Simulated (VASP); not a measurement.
Data:

```xyz
4
Lattice="3.5435 0.0000 0.0000 0.0000 3.5435 0.0000 0.0000 0.0000 3.5435" Properties=species:S:1:pos:R:3 pbc="T T T"
Mn     0.0000     0.0000     0.0000
Ni     0.0000     1.7717     1.7717
Ni     1.7717     0.0000     1.7717
Ni     1.7717     1.7717     0.0000
```

Level of theory: PBEsol GGA, VASP's PBE PAW potentials (set 64) (plane waves; VASP). Settings: 300 eV cut-off, 6×6×6 Γ-centred mesh, Fermi-Dirac smearing of 0.10 eV, potentials Mn_pv Ni.

At this cut-off the stress carries a Pulay error, which pulls relaxed volumes low. The run has a spin-polarised start. It ends ferromagnetic, with 4.45 μB per cell. Other spin orders were not tried in this run.

### Question
Give the stress tensor in GPa (positive for a compressed cell).

### Answer

```
-6.73   0.00   0.00
 0.00  -6.73   0.00
 0.00   0.00  -6.73
```
The pressure is its mean diagonal, -6.73 GPa.

The structure comes from a computed database's MnNi3 entry (Pm-3m); how it stands against other phases isn't given here. The cell was not relaxed at this level.
